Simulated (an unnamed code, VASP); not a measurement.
# Cross-check of W16O (O/W(110)) between VASP and the unnamed code, part 2 of 3

Aim: how closely do two programs agree when they are given the same cell, functional and k mesh? Of the first pair: The structure shown is the start of the unnamed-code relaxation below; VASP solves that cell, so the two are compared at the walk's first step.

VASP 6.6.1 and the unnamed code.

So far: Set-up; the unnamed code: relaxation, PBE with D3(BJ).

## 3. VASP: single point, PBE with D3(BJ), start cell, pair 1

Level of this step: PBE with D3(BJ), no spin polarisation; plane waves and PAW (W, O) (VASP).

The same cell, functional, mesh and smearing now go to VASP, with its own data sets.

Lines of VASP's logs that name or quote its potential files are left out.

Contents of INCAR:

```
SYSTEM = W16O
PREC = Accurate
ENCUT = 520
EDIFF = 1E-06
NELM = 120
ISMEAR = -1
SIGMA = 0.1
LREAL = .FALSE.
ALGO = Normal
GGA = PE
IVDW = 12
NBANDS = 68
LASPH = .TRUE.
LORBIT = 11
LWAVE = .FALSE.
LCHARG = .FALSE.
ISIF = 2
LDIPOL = .TRUE.
IDIPOL = 3
DIPOL = 0.5 0.5 0.479
LVHAR = .TRUE.
GGA_COMPAT = .FALSE.
NELMDL = -8
KPAR = 4
```

Contents of POSCAR:

```
W16O
1.0
    4.4689148570     -3.1600000000      0.0000000000
    4.4689148570      3.1600000000      0.0000000000
    0.0000000000      0.0000000000     26.3538566803
W O
16 1
Direct
    0.0000000000      0.0000000000      0.3415059932
    0.2499999521      0.2499999521      0.4262927106
    0.0000000000      0.0000000000      0.5114464332
    0.2499999521      0.2499999521      0.5939903290
    0.9999999521      0.4999999521      0.3415059932
    0.2500000160      0.7500000160      0.4262927106
    0.9999999521      0.4999999521      0.5114464332
    0.2500000160      0.7500000160      0.5939903290
    0.4999999521      0.9999999521      0.3415059932
    0.7500000160      0.2500000160      0.4262927106
    0.4999999521      0.9999999521      0.5114464332
    0.7500000160      0.2500000160      0.5939903290
    0.5000000160      0.5000000160      0.3415059932
    0.7499999681      0.7499999681      0.4262927106
    0.5000000160      0.5000000160      0.5114464332
    0.7499999681      0.7499999681      0.5939903290
    0.4199999463      0.4199999463      0.6584940189
```

Contents of KPOINTS:

```
Automatic mesh
0
Gamma
6 6 1
0 0 0
```

The projector-augmented-wave data sets are W and O (PBE family, release 64).

The run is started by

```console
mpirun -np 4 vasp_std
```

Numbers of over 12 decimals in the logs are rounded to 6 here.

Output:

```text
[banner, memory and clock lines left out]
running    4 mpi-ranks, on    1 nodes
 distrk:  each k-point on    1 cores,    4 groups
 distr:  one band on    1 cores,    1 groups

 POSCAR found type information on POSCAR W O
 POSCAR found :  2 types and      17 ions
|                                                                             |
|               ----> ADVICE to this user running VASP <----                  |
|                                                                             |
|     You have a (more or less) 'large supercell' and for larger cells it     |
|     might be more efficient to use real-space projection operators.         |
|     Therefore, try LREAL= Auto in the INCAR file.                           |
|     Mind: For very accurate calculation, you might also keep the            |
|     reciprocal projection scheme (i.e. LREAL=.FALSE.).                      |
|                                                                             |

 LDA part: xc-table for (Slater+PW92), standard interpolation
 POSCAR, INCAR and KPOINTS ok, starting setup
 FFT: planning ... GRIDC
 FFT: planning ... GRID_SOFT
 FFT: planning ... GRID
 WAVECAR not read
 entering main loop
       N       E                     dE             d eps       ncg     rms          rms(c)
DAV:   1     0.578219248665E+03    0.57822E+03   -0.37906E+04  1768   0.119E+03
DAV:   2    -0.131138194753E+03   -0.70936E+03   -0.67164E+03  2528   0.263E+02
DAV:   3    -0.212344596265E+03   -0.81206E+02   -0.78206E+02  2072   0.864E+01
DAV:   4    -0.218388679894E+03   -0.60441E+01   -0.59224E+01  2908   0.202E+01
DAV:   5    -0.218566593012E+03   -0.17791E+00   -0.17624E+00  2664   0.372E+00
DAV:   6    -0.218574999260E+03   -0.84062E-02   -0.83612E-02  3008   0.667E-01
DAV:   7    -0.218575368510E+03   -0.36925E-03   -0.36688E-03  2664   0.134E-01
DAV:   8    -0.218575400304E+03   -0.31794E-04   -0.31649E-04  3000   0.290E-02    0.759E+01
DAV:   9    -0.213297609646E+03    0.52778E+01   -0.60003E+01  2960   0.271E+01    0.399E+01
DAV:  10    -0.605982808928E+03   -0.39269E+03   -0.30436E+03  3288   0.152E+02    0.604E+01
DAV:  11    -0.207358709537E+03    0.39862E+03   -0.14904E+03  2948   0.102E+02    0.348E+01
DAV:  12    -0.199390961276E+03    0.79677E+01   -0.53484E+02  3072   0.581E+01    0.137E+01
DAV:  13    -0.204620949854E+03   -0.52300E+01   -0.88404E+01  2776   0.272E+01    0.824E+00
DAV:  14    -0.204812165822E+03   -0.19122E+00   -0.87174E+00  2792   0.939E+00    0.581E+00
[...]
DAV:  35    -0.204645122282E+03   -0.73855E-05   -0.48765E-07  1264   0.216E-03    0.390E-03
DAV:  36    -0.204645134903E+03   -0.12622E-04   -0.62234E-07  1320   0.226E-03    0.330E-03
DAV:  37    -0.204645146923E+03   -0.12020E-04   -0.82600E-07  1352   0.268E-03    0.238E-03
DAV:  38    -0.204645152490E+03   -0.55667E-05   -0.49811E-07  1200   0.228E-03    0.168E-03
DAV:  39    -0.204645157027E+03   -0.45373E-05   -0.36029E-07  1208   0.188E-03    0.217E-03
DAV:  40    -0.204645159958E+03   -0.29306E-05   -0.21390E-07  1192   0.148E-03    0.130E-03
DAV:  41    -0.204645162069E+03   -0.21116E-05   -0.12881E-07  1168   0.837E-04    0.995E-04
DAV:  42    -0.204645162441E+03   -0.37185E-06   -0.47843E-08  1136   0.726E-04
   1 F= -.21277191E+03 E0= -.21258270E+03  d E =-.378413E+00
```

Hardware: 4 MPI ranks of Intel Xeon Platinum 8375C at 2.90GHz (Ice Lake), shared host.

Parts of OUTCAR (step 3):

```text
ion  position               nearest neighbor table
   1  0.000  0.000  0.342-   6 2.74  10 2.74   9 2.74   5 2.74   5 2.74   9 2.74   2 3.16  14 3.16
                            13 3.16  13 3.16
   2  0.250  0.250  0.426-   6 2.74  10 2.74   9 2.74   5 2.74  10 2.74   6 2.74   7 2.74  11 2.74
                             1 3.16  14 3.16  14 3.16  13 3.16   3 3.17  15 3.17
   3  0.000  0.000  0.511-   8 2.69  12 2.69  11 2.74   7 2.74   7 2.74  11 2.74   6 2.74  10 2.74
                             4 3.12  16 3.12  15 3.16  15 3.16   2 3.17  14 3.17
   4  0.250  0.250  0.594-  17 2.28  11 2.69   7 2.69  12 2.74   8 2.74   8 2.74  12 2.74   3 3.12
                            15 3.12  16 3.16  16 3.16
   5  1.000  0.500  0.342-  13 2.74   2 2.74  14 2.74   1 2.74   1 2.74  13 2.74  10 3.16   9 3.16
                             9 3.16   6 3.16
   6  0.250  0.750  0.426-   2 2.74  13 2.74   1 2.74  14 2.74  14 2.74   2 2.74  15 2.74   3 2.74
                             9 3.16  10 3.16  10 3.16   5 3.16  11 3.17   7 3.17
   7  1.000  0.500  0.511-   4 2.69  16 2.69  15 2.74   3 2.74   3 2.74  15 2.74   2 2.74  14 2.74
                            12 3.12   8 3.12  11 3.16  11 3.16  10 3.17   6 3.17
   8  0.250  0.750  0.594-  17 2.43  15 2.69   3 2.69   4 2.74  16 2.74  16 2.74   4 2.74  11 3.12
                             7 3.12  12 3.16  12 3.16
   9  0.500  1.000  0.342-  13 2.74   2 2.74  14 2.74   1 2.74   1 2.74  13 2.74   6 3.16   5 3.16
                             5 3.16  10 3.16
  10  0.750  0.250  0.426-   2 2.74  13 2.74   1 2.74  14 2.74  14 2.74   2 2.74  15 2.74   3 2.74
                             5 3.16   6 3.16   6 3.16   9 3.16   7 3.17  11 3.17
  11  0.500  1.000  0.511-   4 2.69  16 2.69  15 2.74   3 2.74   3 2.74  15 2.74   2 2.74  14 2.74
                             8 3.12  12 3.12   7 3.16   7 3.16   6 3.17  10 3.17
  12  0.750  0.250  0.594-  17 2.43  15 2.69   3 2.69   4 2.74  16 2.74  16 2.74   4 2.74   7 3.12
                            11 3.12   8 3.16   8 3.16
  13  0.500  0.500  0.342-   5 2.74   9 2.74   6 2.74  10 2.74   9 2.74   5 2.74  14 3.16   1 3.16
                             1 3.16   2 3.16
  14  0.750  0.750  0.426-   5 2.74   9 2.74   6 2.74  10 2.74   6 2.74  10 2.74   7 2.74  11 2.74
                            13 3.16   1 3.16   2 3.16   2 3.16  15 3.17   3 3.17
  15  0.500  0.500  0.511-   8 2.69  12 2.69  11 2.74   7 2.74  11 2.74   7 2.74   6 2.74  10 2.74
                            16 3.12   4 3.12   3 3.16   3 3.16  14 3.17   2 3.17
  16  0.750  0.750  0.594-   7 2.69  11 2.69   8 2.74  12 2.74   8 2.74  12 2.74  15 3.12   3 3.12
                             4 3.16   4 3.16
  17  0.420  0.420  0.658-   4 2.28   8 2.43  12 2.43

  LATTYP: Found a base centered orthorhombic cell.
 ALAT       =     6.3200000000
 B/A-ratio  =     1.4142135623
 C/A-ratio  =     4.1699140317

 Subroutine GETGRP returns: Found  2 space group operations
 (whereof  2 operations were pure point group operations)

The static configuration has the point symmetry C_1h.

 Found     13 irreducible k-points:

   k-points           NKPTS =     13   k-points in BZ     NKDIM =     13   number of bands    NBANDS=     68

   dimension x,y,z NGX =    42 NGY =   42 NGZ =  196
   dimension x,y,z NGXF=    84 NGYF=   84 NGZF=  392

   ENCUT  =  520.0 eV  38.22 Ry    6.18 a.u.  10.18 10.18 49.00*2*pi/ulx,y,z

   NELECT =     102.0000    total number of electrons

 k-points in reciprocal lattice and weights: Automatic mesh
   0.00000000  0.00000000  0.00000000       0.028
   0.16666667  0.00000000  0.00000000       0.111
   0.33333333  0.00000000  0.00000000       0.111
   0.50000000 -0.00000000  0.00000000       0.056
   0.16666667  0.16666667  0.00000000       0.056
   0.33333333  0.16666667  0.00000000       0.111
   0.50000000  0.16666667  0.00000000       0.111
  -0.33333333  0.16666667  0.00000000       0.111
  -0.16666667  0.16666667  0.00000000       0.056
   0.33333333  0.33333333  0.00000000       0.056
   0.50000000  0.33333333  0.00000000       0.111
  -0.33333333  0.33333333  0.00000000       0.056
   0.50000000  0.50000000  0.00000000       0.028

 dipolmoment           0.000000      0.000000      0.130549 electrons x Angstroem

 average (electrostatic) potential at core
       1 -46.3805       2 -46.4673       3 -46.3890       4 -46.5079       5 -46.3633
       6 -46.4576       7 -46.4039       8 -46.5898       9 -46.3633      10 -46.4576
      11 -46.4039      12 -46.5898      13 -46.3702      14 -46.4652      15 -46.4517
      16 -46.3650      17 -76.1764

 E-fermi :  -0.6900

 k-point     1 :       0.0000    0.0000    0.0000
  band No.  band energies     occupation
    ...
     42      -1.8602      1.99998
     43      -1.7223      1.99993
     44      -1.7191      1.99993
     45      -1.4623      1.99912
     46      -0.8413      1.63908
     47      -0.1750      0.01153
     48       0.0006      0.00200
     49       0.0201      0.00165
     50       0.0517      0.00120
     51       0.0714      0.00099
    ...

 k-point     2 :       0.1667    0.0000    0.0000
  band No.  band energies     occupation
    ...
     44      -1.7382      1.99994
     45      -1.3933      1.99824
     46      -0.9739      1.88952
     47      -0.6707      0.90387
     48      -0.5869      0.52605
     49      -0.5168      0.30074
     50      -0.4159      0.12130
     51      -0.3334      0.05499
     52      -0.1240      0.00694
     53       0.3212      0.00008
    ...

 k-point     3 :       0.3333    0.0000    0.0000
  band No.  band energies     occupation
    ...
     47      -1.5576      1.99966
     48      -1.4394      1.99889
     49      -1.1366      1.97728
     50      -0.9099      1.80035
     51      -0.6853      0.97692
     52      -0.5076      0.27813
     53      -0.4382      0.14926
     54      -0.1928      0.01377
     55       0.0224      0.00161
     56       0.3577      0.00006
    ...

 Edisp (eV)   -8.12675

  Total     -20.42801   -27.26133   -16.09737     0.00000     0.00000     0.54089
  in kB     -43.97171   -58.68056   -34.64992     0.00000     0.00000     1.16427
  external pressure =      -45.77 kB  Pullay stress =        0.00 kB

  energy-cutoff  :      520.00
  volume of cell :      744.33
      direct lattice vectors                 reciprocal lattice vectors
     4.468914857 -3.160000000  0.000000000     0.111883984 -0.158227848  0.000000000
     4.468914857  3.160000000  0.000000000     0.111883984  0.158227848  0.000000000
     0.000000000  0.000000000 26.353856680     0.000000000  0.000000000  0.037945110

 POSITION                                       TOTAL-FORCE (eV/Angst)
 -----------------------------------------------------------------------------------
      0.00000      0.00000      9.00000         0.021983      0.000000      0.653730
      2.23446      0.00000     11.23446         0.062210      0.000000     -0.562959
      0.00000      0.00000     13.47859         0.138717      0.000000     -0.412431
      2.23446      0.00000     15.65394         0.207744      0.000000      1.818934
      6.70337     -1.58000      9.00000        -0.024367      0.015816      0.697961
      4.46892      1.58000     11.23446        -0.045814      0.044441     -0.449482
      6.70337     -1.58000     13.47859        -0.110091      0.021578      0.226270
      4.46892      1.58000     15.65394         0.014564     -0.338640      1.387297
      6.70337      1.58000      9.00000        -0.024367     -0.015816      0.697961
      4.46892     -1.58000     11.23446        -0.045814     -0.044441     -0.449482
      6.70337      1.58000     13.47859        -0.110091     -0.021578      0.226270
      4.46892     -1.58000     15.65394         0.014564      0.338640      1.387297
      4.46892      0.00000      9.00000        -0.007294      0.000000      0.560176
      6.70337      0.00000     11.23446        -0.050235      0.000000     -0.654582
      4.46892      0.00000     13.47859        -0.111763      0.000000      0.030943
      6.70337      0.00000     15.65394         0.338706      0.000000     -0.610773
      3.75389      0.00000     17.35386        -0.268652      0.000000     -4.547133
 -----------------------------------------------------------------------------------
    total drift:                                0.000938     -0.000000      0.000316

  FREE ENERGIE OF THE ION-ELECTRON SYSTEM (eV)
  ---------------------------------------------------
  free  energy   TOTEN  =      -212.7719081748 eV

  energy  without entropy=     -212.3934956629  energy(sigma->0) =     -212.58270192

 vacuum level on the upper side and lower side of the slab         5.085         4.249

 total charge
# of ion       s       p       d       tot
------------------------------------------
    1        0.676   0.535   4.030   5.242
    2        0.678   0.700   4.179   5.557
    3        0.687   0.722   4.212   5.620
    4        0.659   0.589   4.075   5.322
    5        0.676   0.534   4.034   5.244
    6        0.678   0.702   4.179   5.558
    7        0.683   0.714   4.216   5.613
    8        0.658   0.571   4.054   5.283
    9        0.676   0.534   4.034   5.244
   10        0.678   0.702   4.179   5.558
   11        0.683   0.714   4.216   5.613
   12        0.658   0.571   4.054   5.283
   13        0.676   0.535   4.033   5.244
   14        0.678   0.701   4.177   5.556
   15        0.685   0.719   4.209   5.612
   16        0.684   0.521   4.100   5.305
   17        1.590   3.200   0.000   4.790
--------------------------------------------------
tot         12.402  13.263  65.980  91.645

[... 3 further parts left out ...]
```

This run has no spin polarisation, so a moment on W, if there is one, isn't seen.

## 4. Differences

Known differences besides the potentials themselves: the data sets hold 230 valence electrons in the unnamed code (on its default PAW (the set named soft_2) files) and 102 in VASP; the cutoff is 420 eV in the unnamed code and 520 eV in VASP. Total energies have different zeros and are not compared.

Forces on 7 of the 17 atoms, those with the largest forces and the largest differences (eV/Å; atoms numbered as in POSCAR):

```csv
atom,"unnamed code x, y, z","VASP x, y, z"
W4,"0.229, 0.000, 2.017","0.208, 0.000, 1.819"
W5,"-0.024, 0.016, 0.524","-0.024, 0.016, 0.698"
W8,"0.007, -0.340, 1.591","0.015, -0.339, 1.387"
W9,"-0.024, -0.016, 0.524","-0.024, -0.016, 0.698"
W12,"0.007, 0.340, 1.591","0.015, 0.339, 1.387"
W16,"0.336, 0.000, -0.405","0.339, 0.000, -0.611"
O17,"-0.269, 0.000, -4.525","-0.269, 0.000, -4.547"
```

The forces differ by 78 meV/Å r.m.s., which is 9.9 % of the r.m.s. force of 0.791 eV/Å (both taken over all components). Where the cell holds vacuum, a pressure given here is an average over it and none of the material.

## 5. The unnamed code: relaxation, PBE with D3(BJ)

This run makes the geometry at which the two programs are then compared.

The structure compared here is the end of the unnamed-code relaxation.

This is the run of step 2 again, met here at its other cell.

[end of part 2 of 3]

[Lines on the potential files, build, host, timing and source positions are cut from VASP's logs without a mark.]

[Logs are printed without paths, hosts, clocks, repeated set-up lines and the standing remarks that a program may print on its own settings, such as how far it seeks lower states.]

[Hosts, paths, dates, database ids (printed as entryN), source tags and the programs' standing remarks are cut or masked in the printed files.]

[VASP runs that did not converge can be left out without a line of their own.]
